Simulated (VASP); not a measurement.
# GaAs (P1) in VASP: a series of runs

The runs below take GaAs through single point, with r2SCAN.

Everything below comes from runs of VASP 6.6.1. Logs are shortened: lines on timing, memory, paths and dates and some standing lists are left out, and cuts for length are marked.

## (1) The cell of the first run

The typed cell holds 16 atoms: a = 8.013 Å, b = 8.013 Å, c = 8.013 Å, α = 60.00°, β = 60.00°, γ = 60.00°.

## (2) Single point, r2SCAN

Contents of POSCAR:

```
GaAs
1.0
    0.0000000000      5.6661701896      5.6661701896
    5.6661701896      0.0000000000      5.6661701896
    5.6661701896      5.6661701896      0.0000000000
Ga As
8 8
Direct
   -0.0149811067      0.0071708930      0.0002591698
   -0.0138536255     -0.0124577974      0.5119740324
   -0.0161545624      0.5068362587      0.0118160058
    0.0028620743      0.5221274513      0.4893121645
    0.5077568099     -0.0076768785     -0.0162994575
    0.4937566127     -0.0221004657      0.5218658990
    0.4976705439      0.5229059313     -0.0033133491
    0.4944421728      0.5101970826      0.5228068344
    0.1099917544      0.1334539865      0.1196968988
    0.1303580682      0.1126028655      0.6207475036
    0.1345904684      0.6239880522      0.1313132989
    0.1306603006      0.5981310809      0.6337283173
    0.6358944189      0.1237483126      0.1146199246
    0.6374700863      0.1219504492      0.6082441728
    0.6251539190      0.6302887807      0.1121774459
    0.6410166618      0.6307075821      0.6237173226
```

Contents of INCAR.step1:

```
SYSTEM = GaAs
ALGO     = Normal         ! electronic algorithm
EDIFF    = 1E-4           ! SCF threshold, eV
ENCUT    = 520            ! plane-wave cutoff, eV
GGA      = PE             ! functional
ISMEAR   = -1             ! smearing method
LASPH    = .True.         ! aspherical terms in the spheres
LCHARG   = .False.        ! write CHGCAR
LREAL    = Auto         
LWAVE    = .True.         ! write WAVECAR
NBANDS   = 86             ! bands
NELM     = 80             ! most SCF steps
PREC     = Accurate       ! precision mode
SIGMA    = 0.112          ! smearing width, eV
```

Contents of INCAR.step2:

```
SYSTEM = GaAs
ALGO     = Normal         ! electronic algorithm
EDIFF    = 1E-7           ! SCF threshold, eV
ENCUT    = 520            ! plane-wave cutoff, eV
ISIF     = 2              ! what is computed and relaxed
ISMEAR   = -1             ! smearing method
ISTART   = 1            
LASPH    = .True.         ! aspherical terms in the spheres
LCHARG   = .True.         ! write CHGCAR
LELF     = .True.         ! ELF
LMIXTAU  = .True.       
LREAL    = Auto         
LVHAR    = .True.       
LWAVE    = .False.        ! write WAVECAR
METAGGA  = R2SCAN         ! meta-GGA
NBANDS   = 86             ! bands
NELM     = 80             ! most SCF steps
PREC     = Accurate       ! precision mode
SIGMA    = 0.112          ! smearing width, eV
```

Contents of KPOINTS:

```
k-points
0
Gamma
  2 2 2
  0 0 0
```

Potentials or basis: VASP PAW PBE potentials, release 64 (Ga_d, As).

Command:

```console
cat potpaw_PBE.64/Ga_d/POTCAR potpaw_PBE.64/As/POTCAR > POTCAR
cp INCAR.step1 INCAR
mpirun -np 1 vasp_std > vasp.out
cp INCAR.step2 INCAR
mpirun -np 1 vasp_std > vasp.out
```

OUTCAR:

```text
SYSTEM = GaAs
   EDIFF = 1E-7
   ENCUT = 520
   ISIF = 2
   ISMEAR = -1
   ISTART = 1
   LASPH = .True.
   LREAL = Auto
   METAGGA = R2SCAN
   NELM = 80
   PREC = Accurate

 ion  position               nearest neighbor table
   1  0.985  0.007  0.000-  13 2.28   9 2.43  10 2.49  11 2.51
   2  0.986  0.988  0.512-  14 2.29  10 2.48  12 2.55   9 2.57
   3  0.984  0.507  0.012-  15 2.35   9 2.45  12 2.49  11 2.54
   4  0.003  0.522  0.489-  12 2.30  11 2.35  16 2.37  10 2.68
   5  0.508  0.992  0.984-  15 2.37  14 2.46  13 2.55   9 2.60
   6  0.494  0.978  0.522-  16 2.28  10 2.38  14 2.46  13 2.67
[... 8 lines left out ...]
  15  0.625  0.630  0.112-   7 2.29   3 2.35   5 2.37   8 2.69
  16  0.641  0.631  0.624-   6 2.28   4 2.37   8 2.41   7 2.44

  LATTYP: Found a face centered cubic cell.
 ALAT       =    11.3323403792

  Lattice vectors:

 A1 = (   0.0000000000,   5.6661701896,   5.6661701896)
 A2 = (   5.6661701896,   0.0000000000,   5.6661701896)
 A3 = (   5.6661701896,   5.6661701896,   0.0000000000)

Analysis of symmetry for initial positions (statically):
=====================================================================
 Subroutine PRICEL returns:
 Original cell was already a primitive cell.

 Routine SETGRP: Setting up the symmetry group for a
 face centered cubic supercell.

 Subroutine GETGRP returns: Found  1 space group operations
 (whereof  1 operations were pure point group operations)
 out of a pool of 48 trial point group operations.

The static configuration has the point symmetry C_1 .

Analysis of symmetry for dynamics (positions and initial velocities):
=====================================================================
 Subroutine PRICEL returns:
 Original cell was already a primitive cell.

 Routine SETGRP: Setting up the symmetry group for a
 face centered cubic supercell.

 Subroutine GETGRP returns: Found  1 space group operations
 (whereof  1 operations were pure point group operations)
 out of a pool of 48 trial point group operations.

The dynamic configuration has the point symmetry C_1 .

 Subroutine INISYM returns: Found  1 space group operations
 (whereof  1 operations are pure point group operations),
 and found     1 'primitive' translations

----------------------------------------------------------------------------------------

                                     Primitive cell
[... 105 lines left out ...]
   NSW    =      0    number of steps for IOM
   IBRION =     -1    ionic relax: 0-MD 1-quasi-New 2-CG
   NFREE  =      0    steps in history (QN), initial steepest desc. (CG)
   ISIF   =      2    stress and relaxation
   ISYM   =      2    0-nonsym 1-usesym 2-fastsym
   POTIM  = 0.5000    time-step for ionic-motion
   TEBEG  =    0.0;   TEEND  =   0.0 temperature during run
   PSTRESS=    0.0 pullay stress
   NELECT =     144.0000    total number of electrons
   NUPDOWN=      -1.0000    fix difference up-down
   EMIN   =  10.00;   EMAX   =-10.00  energy-range for DOS
   EFERMI =   0.00;   METHOD = LEGACY
   ISMEAR =    -1;   SIGMA  =   0.11  broadening in eV -4-tet -1-fermi 0-gaus
   EFERMI_NEDOS =   21; number of points for ismear=-14 and -15
   IALGO  =     38    algorithm
   IMIX   =      4    mixing-type and parameters
     AMIX     =   0.40;   BMIX     =  1.00
     AMIX_MAG =   1.60;   BMIX_MAG =  1.00
  volume/ion in A,a.u.               =      22.74       153.45
  Fermi-wavevector in a.u.,A,eV,Ry     =   1.201977  2.271407 19.656990  1.444748
  Thomas-Fermi vector in A             =   2.337771
   LORBIT       =      0    0 simple, 1 ext, 2 COOP (PROOUT), +10 PAW based schemes
   METAGGA = R2SCAN    functional components
   LHFCALC =     F    Hartree Fock is set to
   AEXX    =    0.0000 exact exchange contribution
   IVDW    =     0    specifies the selected vdW correction
   LEPSILON=     F    determine dielectric tensor
   LRPA    =     F    only Hartree local field effects (RPA)
 non-spin polarized calculation
  energy-cutoff  :      520.00
  volume of cell :      363.83
 maximum number of plane-waves:      9841
 NGX is ok and might be reduce to    60
   NGX = 29   NGY = 29   NGZ = 29

 number of electron     143.9999995 magnetization

 Free energy of the ion-electron system (eV)
  ---------------------------------------------------
  ext. energy  EPLUGINS =         0.00000000
  ---------------------------------------------------
  free energy    TOTEN  =      -213.50754171 eV

  energy without entropy =     -213.47723680  energy(sigma->0) =     -213.49238925

 E-fermi :   4.1821     XC(G=0): -10.2037

 val. band max:        3.9796750095   @ k =   0.0000   0.0000   0.0000
 cond. band min:       4.3740318719   @ k =   0.0000   0.0000   0.0000
 fundamental gap:      0.3943568624
 Fermi energy:         4.1821451278

 k-point     1 :       0.0000    0.0000    0.0000
  band No.  band energies     occupation
      1     -12.0625      2.00000
      2     -12.0378      2.00000
      3     -11.9856      2.00000
      4     -11.9436      2.00000
      5     -11.9225      2.00000
      6     -11.9086      2.00000
[... 685 lines left out ...]
     83       8.7166      0.00000
     84       8.8779      0.00000
 [bands above 84 left out]

------------------------ aborting loop because EDIFF is reached ----------------------------------------

  FORCE on cell =-STRESS in cart. coord.  units (eV):
  Direction    XX          YY          ZZ          XY          YZ          ZX
  --------------------------------------------------------------------------------------
  -------------------------------------------------------------------------------------
  Total        3.9831748      5.0684338      3.7923754     -2.0263683      4.6111392     -1.3407012
  in kB       17.5404652     22.3195545     16.7002533     -8.9233951     20.3057941     -5.9039644
  external PRESSURE =      18.8534243 kB  Pullay stress =       0.0000000 kB

 VOLUME and BASIS-vectors are now :
 -----------------------------------------------------------------------------
  energy-cutoff  :      520.00
  volume of cell :      363.83
      direct lattice vectors                 reciprocal lattice vectors
     0.000000000  5.666170190  5.666170190    -0.088243025  0.088243025  0.088243025
     5.666170190  0.000000000  5.666170190     0.088243025 -0.088243025  0.088243025
     5.666170190  5.666170190  0.000000000     0.088243025  0.088243025 -0.088243025

 POSITION                                       TOTAL-FORCE (eV/Angst)
 -----------------------------------------------------------------------------------
      0.04210      5.58275      5.62192        -0.968578      0.677394      0.859528
      8.49651      8.48861     11.18326        -1.342241      0.844878      1.315277
      2.93877      5.64159      8.44646        -0.689289      0.740125      0.486303
      5.73099      2.78874      2.97468        -1.444381      0.702818     -1.180423
     11.19649      8.45085      8.49971         1.280186     -0.415331      0.491014
      8.49793      5.75469      8.33865         0.227949     -1.481419      1.842739
[... 8 lines left out ...]
      4.20694      4.17784      7.11355         1.669970      1.245376     -0.292991
      7.10779      7.16620      7.20581        -0.392687      0.333304     -1.213470
 -----------------------------------------------------------------------------------
    total drift:                                0.032105     -0.004580     -0.021907

  FREE ENERGIE OF THE ION-ELECTRON SYSTEM (eV)
  ---------------------------------------------------
  free  energy   TOTEN  =      -213.5075417078 eV

  energy  without entropy=     -213.4772367981  energy(sigma->0) =     -213.49238925
```

OSZICAR.step1:

```text
N       E                     dE             d eps       ncg     rms          rms(c)
DAV:   1     0.155124864552E+04    0.15512E+04   -0.61884E+04  1528   0.239E+03
DAV:   2     0.285509249424E+03   -0.12657E+04   -0.12177E+04  1400   0.697E+02
DAV:   3    -0.340303693845E+02   -0.31954E+03   -0.29988E+03  1698   0.221E+02
DAV:   4    -0.628864301142E+02   -0.28856E+02   -0.28148E+02  1624   0.646E+01
DAV:   5    -0.646258337048E+02   -0.17394E+01   -0.17335E+01  1816   0.168E+01    0.866E+00
DAV:   6    -0.631710516388E+02    0.14548E+01   -0.27969E+00  1968   0.157E+01    0.490E+00
DAV:   7    -0.630309298522E+02    0.14012E+00   -0.18488E+00  1656   0.631E+00    0.177E+00
DAV:   8    -0.630367036487E+02   -0.57738E-02   -0.42634E-01  1568   0.910E+00    0.489E-01
DAV:   9    -0.630409870584E+02   -0.42834E-02   -0.68112E-02  1536   0.275E+00    0.181E-01
DAV:  10    -0.630418189264E+02   -0.83187E-03   -0.21671E-02  1944   0.144E+00    0.971E-02
DAV:  11    -0.630427869381E+02   -0.96801E-03   -0.71392E-03  1472   0.708E-01    0.637E-02
DAV:  12    -0.630430925179E+02   -0.30558E-03   -0.12526E-03  1624   0.431E-01    0.277E-02
DAV:  13    -0.630431980114E+02   -0.10549E-03   -0.44861E-04  1352   0.177E-01    0.106E-02
DAV:  14    -0.630432013330E+02   -0.33217E-05   -0.73873E-05   832   0.109E-01
   1 F= -.63043201E+02 E0= -.63013005E+02  d E =-.603929E-01
```

Wall time 28 min (1 thread of Oxide Virtual Turin-like, shared host); peak memory 0.59 GiB.

Results:

```
Free energy            : -213.5075 eV
Pressure               : 1.9 GPa
Largest force          : 2.375 eV/Å
Band gap on the k mesh : 0.39 eV
```

Forces on the atoms (eV/Å):
```
Ga  -0.969  0.677  0.860
Ga  -1.342  0.845  1.315
Ga  -0.689  0.740  0.486
Ga  -1.444  0.703 -1.180
Ga   1.280 -0.415  0.491
Ga   0.228 -1.481  1.843
Ga  -1.566  0.376 -1.137
Ga  -1.554 -0.386  0.049
As  -0.144  1.102  0.139
As   0.773 -0.606 -0.142
As  -0.186 -1.483 -0.003
As   1.651  0.407  1.010
As   1.257 -1.146 -1.439
As   1.429 -0.912 -0.784
As   1.670  1.245 -0.293
As  -0.393  0.333 -1.213
```

Caveat: the k points lie up to 0.48 Å⁻¹ apart; semilocal functionals underestimate gaps, and a narrow one can read as zero; the PAW data sets were made with another functional, which shifts forces and pressure a little.

(Continued in part 2 of 2.)
